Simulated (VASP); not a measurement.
Energy against volume of ZrN (rock salt). All values below come from optB88-vdW, VASP's PBE PAW potentials (set 64) (plane waves; VASP).

```csv
V (Å³/atom),E (eV/atom)
11.411,-8.21293
11.775,-8.24281
12.139,-8.25238
12.503,-8.24463
12.867,-8.22211
```

**Question.** Fit a third-order Birch-Murnaghan equation of state.

**Answer.** 
```
Property                                         Value
---------------------------------------  -------------
volume per atom                          12.15 Å³/atom
bulk modulus                                   253 GPa
pressure derivative of the bulk modulus           4.32
lattice constant a                             4.598 Å
```

The compound is ZrN in the rock salt structure. It was relaxed first.
